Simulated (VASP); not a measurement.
Computed with PBEsol GGA, VASP's PBE PAW potentials (set 64) (plane waves; VASP 6.6.1).

The input files of a VASP run:

File POSCAR:
```
Sb
1.0
  4.6147352031   0.0000000000   0.0000000000
  0.0000000000   4.3695521535   0.0000000000
  0.0000000000   0.0000000000  20.9799431846
Sb
4
Cart
  2.4843587033   0.0000000000  11.8839847606
  4.4377441014   2.1847760767  11.8839847606
  2.1303764998   0.0000000000   9.0959584240
  0.1769911017   2.1847760767   9.0959584240
```

### INCAR
```
! general
SYSTEM   =  Sb
PREC     =  Accurate
ENCUT    =  400   ! plane-wave cut-off (eV)
LREAL    =  .FALSE.
LASPH    =  .TRUE.   ! aspherical one-centre terms

! electronic loop
EDIFF    =  1E-6
NELM     =  100
ALGO     =  Normal   ! blocked Davidson
LMAXMIX  =  4

! smearing
ISMEAR   =  0
SIGMA    =  0.05

! functional
GGA      =  PS

! ions
IBRION   =  2   ! conjugate gradients
NSW      =  60   ! most ionic steps
ISIF     =  4
EDIFFG   =  -0.02

! output
LWAVE    =  .FALSE.
LCHARG   =  .FALSE.
```

**KPOINTS**
```
Automatic mesh
0
Gamma
5 5 1
0 0 0
```

POTCAR, in this order: Sb (PBE.64 set). Program: vasp_std.

The cell holds a wide vacuum, so values per volume refer to the whole cell. Unless said otherwise, spin-orbit coupling is left out, though it shifts the bands of the heavy elements here.

Task: Estimate the energy per atom (σ→0), band gap (on the k-mesh).

Result: 
The energy per atom (σ→0) comes out as -4.399 eV/atom and the band gap (on the k-mesh) is 0.36 eV.

**OSZICAR**
```
...
       N       E                     dE             d eps       ncg     rms          rms(c)
DAV:   1    -0.175960897353E+02   -0.24621E-03   -0.68996E-03   258   0.447E-01    0.414E-02
DAV:   2    -0.175960430739E+02    0.46661E-04   -0.28383E-04   312   0.107E-01    0.229E-02
DAV:   3    -0.175959979530E+02    0.45121E-04   -0.63720E-05   302   0.442E-02    0.647E-03
DAV:   4    -0.175959910434E+02    0.69096E-05   -0.11643E-05   324   0.179E-02    0.269E-03
DAV:   5    -0.175959894500E+02    0.15934E-05   -0.65895E-07   240   0.535E-03    0.129E-03
DAV:   6    -0.175959893721E+02    0.77872E-07   -0.74938E-07   228   0.433E-03
   5 F= -.17595989E+02 E0= -.17595989E+02  d E =-.264404E-03
```

The cell is a sheet with vacuum, built from a generated structure.
